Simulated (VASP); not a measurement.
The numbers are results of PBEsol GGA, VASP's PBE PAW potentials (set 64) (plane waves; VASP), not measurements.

VASP ran on this input.

**INCAR**
```
! general
SYSTEM            =  Yb
PREC              =  Accurate
ENCUT             =  400   ! plane-wave cut-off (eV)
LREAL             =  F   ! projection in real space or not
LASPH             =  T   ! aspherical one-centre terms

! electronic loop
EDIFF             =  1E-7   ! SCF stop (eV)
NELM              =  100
ALGO              =  Normal   ! blocked Davidson
LMAXMIX           =  6   ! l cut-off of mixed one-centre charges

! smearing
ISMEAR            =  0   ! Gaussian
SIGMA             =  0.05   ! width (eV)

! functional
GGA               =  PS   ! PBEsol

! ions
IBRION            =  6
NSW               =  1
ISIF              =  2
POTIM             =  0.015   ! step
NFREE             =  2

! output
LWAVE             =  F
LCHARG            =  F

! other
LPHON_DISPERSION  =  T
```

### KPOINTS
```
Automatic
0
gamma
 3 3 3
```

File POSCAR:
```
Yb
1
    0.0000000000     7.9213282374     7.9213282374
    7.9213282374     0.0000000000     7.9213282374
    7.9213282374     7.9213282374     0.0000000000
Yb
27
Direct
  0.0000000000   0.0000000000   0.0000000000
  0.0000000000   0.0000000000   0.3333333333
  0.0000000000   0.0000000000   0.6666666667
  0.0000000000   0.3333333333   0.0000000000
  0.0000000000   0.3333333333   0.3333333333
  0.0000000000   0.3333333333   0.6666666667
  0.0000000000   0.6666666667   0.0000000000
  0.0000000000   0.6666666667   0.3333333333
  0.0000000000   0.6666666667   0.6666666667
  0.3333333333   0.0000000000   0.0000000000
  0.3333333333   0.0000000000   0.3333333333
  0.3333333333   0.0000000000   0.6666666667
  0.3333333333   0.3333333333   0.0000000000
  0.3333333333   0.3333333333   0.3333333333
  0.3333333333   0.3333333333   0.6666666667
  0.3333333333   0.6666666667   0.0000000000
  0.3333333333   0.6666666667   0.3333333333
  0.3333333333   0.6666666667   0.6666666667
  0.6666666667   0.0000000000   0.0000000000
  0.6666666667   0.0000000000   0.3333333333
  0.6666666667   0.0000000000   0.6666666667
  0.6666666667   0.3333333333   0.0000000000
  0.6666666667   0.3333333333   0.3333333333
  0.6666666667   0.3333333333   0.6666666667
  0.6666666667   0.6666666667   0.0000000000
  0.6666666667   0.6666666667   0.3333333333
  0.6666666667   0.6666666667   0.6666666667
```

**QPOINTS**
```
k-points along high-symmetry lines
13
Line-mode
Cartesian
  0.000000   0.000000   0.000000 ! GAMMA
  0.000000   0.189362   0.000000 ! X

  0.000000   0.189362   0.000000 ! X
  0.047341   0.189362   0.047341 ! U

  0.142022   0.142022   0.000000 ! K
  0.000000   0.000000   0.000000 ! GAMMA

  0.000000   0.000000   0.000000 ! GAMMA
  0.094681   0.094681   0.094681 ! L

  0.094681   0.094681   0.094681 ! L
  0.094681   0.189362   0.000000 ! W

  0.094681   0.189362   0.000000 ! W
  0.000000   0.189362   0.000000 ! X
```

POTCAR, in this order: Yb_2 (PBE.64 set). Program: vasp_std.

The run wrote:

### OSZICAR
```
       N       E                     dE             d eps       ncg     rms          rms(c)
DAV:   1     0.101368226481E+04    0.10137E+04   -0.84095E+04  1056   0.126E+03
DAV:   2     0.501132329236E+02   -0.96357E+03   -0.92739E+03  1032   0.348E+02
DAV:   3    -0.398925992101E+02   -0.90006E+02   -0.85539E+02  1264   0.589E+01
DAV:   4    -0.465020592488E+02   -0.66095E+01   -0.63198E+01  1248   0.121E+01
DAV:   5    -0.467782586879E+02   -0.27620E+00   -0.27000E+00  1248   0.232E+00    0.435E+01
DAV:   6    -0.470172856192E+02   -0.23903E+00   -0.92056E-02  1224   0.597E-01    0.261E+01
DAV:   7    -0.471587732461E+02   -0.14149E+00   -0.51008E-02  1232   0.719E-01    0.185E-01
DAV:   8    -0.471586093285E+02    0.16392E-03   -0.23034E-03  1264   0.116E-01    0.904E-02
DAV:   9    -0.471585393936E+02    0.69935E-04   -0.39152E-04  1440   0.626E-02    0.665E-02
DAV:  10    -0.471585330851E+02    0.63085E-05   -0.22938E-05  1208   0.949E-03    0.578E-02
DAV:  11    -0.471585331812E+02   -0.96055E-07   -0.26256E-06  1328   0.370E-03    0.402E-03
DAV:  12    -0.471585335451E+02   -0.36388E-06   -0.10578E-07   784   0.710E-04    0.966E-04
DAV:  13    -0.471585338207E+02   -0.27566E-06   -0.11127E-08   712   0.265E-04    0.380E-04
DAV:  14    -0.471585338291E+02   -0.83364E-08   -0.26253E-09   696   0.128E-04
   1 F= -.47158534E+02 E0= -.47158483E+02  d E =-.101583E-03
 Found     1 degrees of freedom:
       N       E                     dE             d eps       ncg     rms          rms(c)
DAV:   1    -0.471575152294E+02    0.10186E-02   -0.40234E-01  1620   0.149E+00    0.643E-02
DAV:   2    -0.471582485489E+02   -0.73332E-03   -0.78666E-03  1656   0.237E-01    0.302E-02
DAV:   3    -0.471582566183E+02   -0.80694E-05   -0.23413E-04  1904   0.454E-02    0.981E-03
DAV:   4    -0.471582572778E+02   -0.65944E-06   -0.12797E-05  1848   0.882E-03    0.624E-03
DAV:   5    -0.471582570242E+02    0.25362E-06   -0.28118E-06  1792   0.475E-03    0.157E-03
DAV:   6    -0.471582570310E+02   -0.67976E-08   -0.23839E-07  1312   0.130E-03
   2 F= -.47158257E+02 E0= -.47158206E+02  d E =-.101766E-03
       N       E                     dE             d eps       ncg     rms          rms(c)
DAV:   1    -0.471556450578E+02    0.26120E-02   -0.14319E+00  1552   0.303E+00    0.128E-01
DAV:   2    -0.471582240416E+02   -0.25790E-02   -0.28028E-02  1637   0.447E-01    0.581E-02
DAV:   3    -0.471582552997E+02   -0.31258E-04   -0.88213E-04  1912   0.879E-02    0.183E-02
DAV:   4    -0.471582577918E+02   -0.24921E-05   -0.48214E-05  1824   0.174E-02    0.115E-02
DAV:   5    -0.471582570731E+02    0.71870E-06   -0.10081E-05  1808   0.905E-03    0.307E-03
DAV:   6    -0.471582570570E+02    0.16009E-07   -0.97969E-07  1808   0.269E-03
   3 F= -.47158257E+02 E0= -.47158206E+02  d E =-.101766E-03
```

### OUTCAR
```
------------------------ aborting loop because EDIFF is reached ----------------------------------------
  FORCE on cell =-STRESS in cart. coord.  units (eV):
  Direction    XX          YY          ZZ          XY          YZ          ZX
  --------------------------------------------------------------------------------------
  Total        1.0397224      1.0400142      1.0400142      0.0000000     -0.0000000      0.0000000
  in kB        1.6757297      1.6762000      1.6762000      0.0000000     -0.0000000      0.0000000
  external PRESSURE =       1.6760432 kB  Pullay stress =       0.0000000 kB
  volume of cell :      994.09
      direct lattice vectors                 reciprocal lattice vectors
     0.000000000  7.921328237  7.921328237    -0.063120727  0.063120727  0.063120727
     7.921328237  0.000000000  7.921328237     0.063120727 -0.063120727  0.063120727
     7.921328237  7.921328237  0.000000000     0.063120727  0.063120727 -0.063120727
 POSITION                                       TOTAL-FORCE (eV/Angst)
 -----------------------------------------------------------------------------------
     -0.01500      0.00000      0.00000         0.037218     -0.000000     -0.000000
      2.64044      2.64044      0.00000        -0.004790     -0.004317     -0.000000
      5.28089      5.28089      0.00000        -0.004924     -0.004494     -0.000000
      2.64044      0.00000      2.64044        -0.004790     -0.000000     -0.004317
      5.28089      2.64044      2.64044        -0.000169      0.000242      0.000242
      7.92133      5.28089      2.64044        -0.000111      0.000008     -0.000008
      5.28089      0.00000      5.28089        -0.004924     -0.000000     -0.004494
      7.92133      2.64044      5.28089        -0.000111     -0.000008      0.000008
     10.56177      5.28089      5.28089        -0.000156      0.000235      0.000235
      0.00000      2.64044      2.64044        -0.000111     -0.000008     -0.000008
      2.64044      5.28089      2.64044        -0.000156      0.000235     -0.000235
      5.28089      7.92133      2.64044        -0.004924     -0.000000      0.004494
      2.64044      2.64044      5.28089        -0.000156     -0.000235      0.000235
      5.28089      5.28089      5.28089        -0.000169     -0.000242     -0.000242
      7.92133      7.92133      5.28089        -0.000133     -0.000000     -0.000036
      5.28089      2.64044      7.92133        -0.004924      0.004494     -0.000000
      7.92133      5.28089      7.92133        -0.000133     -0.000036     -0.000000
     10.56177      7.92133      7.92133         0.002018     -0.000000     -0.000000
      0.00000      5.28089      5.28089        -0.000111      0.000008      0.000008
      2.64044      7.92133      5.28089        -0.004790     -0.000000      0.004317
      5.28089     10.56177      5.28089        -0.000169      0.000242     -0.000242
      2.64044      5.28089      7.92133        -0.004790      0.004317     -0.000000
      5.28089      7.92133      7.92133         0.001895     -0.000000     -0.000000
      7.92133     10.56177      7.92133        -0.000133      0.000036     -0.000000
      5.28089      5.28089     10.56177        -0.000169     -0.000242      0.000242
      7.92133      7.92133     10.56177        -0.000133     -0.000000      0.000036
     10.56177     10.56177     10.56177        -0.000156     -0.000235     -0.000235
 -----------------------------------------------------------------------------------
    total drift:                                0.000278      0.000000      0.000000
  FREE ENERGIE OF THE ION-ELECTRON SYSTEM (eV)
  ---------------------------------------------------
  free  energy   TOTEN  =       -47.1582570570 eV

  energy  without entropy=      -47.1581552914  energy(sigma->0) =      -47.15820617
```
(Selected blocks of OUTCAR.)

The 4f electrons are frozen in the core of the potential, so the 4f levels are missing from the bands. In divalent Yb metal the 4f shell is full and carries no moment.

The cell is a supercell, built from Yb (fcc).
